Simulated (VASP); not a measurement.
These are PBEsol GGA, VASP's PBE PAW potentials (set 64) (plane waves; VASP) values and carry that method's errors.

A VASP calculation is set up with these files.

### POSCAR
```
PtTe2
1
    2.0150000000    -3.4900820000     0.0000000000
    2.0150000000     3.4900820000     0.0000000000
    0.0000000000     0.0000000000     5.2200000000
Te Pt
2 1
Direct
  0.3333330000   0.6666670000   0.2540000000
  0.6666670000   0.3333330000   0.7460000000
  0.0000000000   0.0000000000   0.0000000000
```

**KPOINTS**
```
K-points
0
gamma
  7 7 5
```

INCAR:
```
SYSTEM = PtTe2
PREC = Accurate; ENCUT = 300; LREAL = F
LASPH = T
EDIFF = 1E-6; NELM = 100; ALGO = Normal
LMAXMIX = 6
ISMEAR = 0; SIGMA = 0.05
GGA = PS
ISIF = 2
LWAVE = F; LCHARG = F
```

POTCAR, in this order: Te Pt (PBE.64 set). Program: vasp_std.

What VASP printed:

**OSZICAR**
```
       N       E                     dE             d eps       ncg     rms          rms(c)
DAV:   1     0.744984015370E+02    0.74498E+02   -0.67735E+03   992   0.779E+02
DAV:   2    -0.128284050922E+02   -0.87327E+02   -0.85729E+02  1275   0.173E+02
DAV:   3    -0.156901040041E+02   -0.28617E+01   -0.28484E+01  1093   0.340E+01
DAV:   4    -0.157312948261E+02   -0.41191E-01   -0.41101E-01  1435   0.436E+00
DAV:   5    -0.157317302186E+02   -0.43539E-03   -0.43539E-03  1086   0.333E-01    0.140E+01
DAV:   6    -0.154157733008E+02    0.31596E+00   -0.28226E+00  1016   0.156E+01    0.969E+00
DAV:   7    -0.152848045679E+02    0.13097E+00   -0.70223E-01   995   0.847E+00    0.403E+00
DAV:   8    -0.152535298711E+02    0.31275E-01   -0.75362E-02  1044   0.233E+00    0.111E+00
DAV:   9    -0.152515166329E+02    0.20132E-02   -0.95833E-03  1086   0.883E-01    0.498E-01
DAV:  10    -0.152515846794E+02   -0.68047E-04   -0.11801E-03  1100   0.290E-01    0.794E-02
DAV:  11    -0.152515298915E+02    0.54788E-04   -0.21387E-04  1107   0.139E-01    0.235E-02
DAV:  12    -0.152515280701E+02    0.18215E-05   -0.22459E-05  1065   0.332E-02    0.247E-02
DAV:  13    -0.152515283135E+02   -0.24339E-06   -0.14129E-06   838   0.885E-03
   1 F= -.15251528E+02 E0= -.15249853E+02  d E =-.335084E-02
```

OUTCAR:
```
------------------------ aborting loop because EDIFF is reached ----------------------------------------
  FORCE on cell =-STRESS in cart. coord.  units (eV):
  Direction    XX          YY          ZZ          XY          YZ          ZX
  --------------------------------------------------------------------------------------
  Total        0.5993399      0.5993398      0.5489899      0.0000000      0.0000000      0.0000000
  in kB       13.0789413     13.0789385     11.9801916      0.0000000      0.0000000      0.0000000
  external PRESSURE =      12.7126905 kB  Pullay stress =       0.0000000 kB
  volume of cell :       73.42
      direct lattice vectors                 reciprocal lattice vectors
     2.015000000 -3.490082000  0.000000000     0.248138958 -0.143263110  0.000000000
     2.015000000  3.490082000  0.000000000     0.248138958  0.143263110  0.000000000
     0.000000000  0.000000000  5.220000000     0.000000000  0.000000000  0.191570881
  FREE ENERGIE OF THE ION-ELECTRON SYSTEM (eV)
  ---------------------------------------------------
  free  energy   TOTEN  =       -15.2515283135 eV

  energy  without entropy=      -15.2481774726  energy(sigma->0) =      -15.24985289
```
(Selected blocks of OUTCAR.)

At this cut-off the stress carries a Pulay error, which pulls relaxed volumes low.

The structure is a typed PtTe2 crystal (P-3m1). The cell was not relaxed at this level. The run is one of a series of settings (GGA = PS, POTCAR Te Pt (PBE.64 set) against the base run), some of them coarse on purpose.
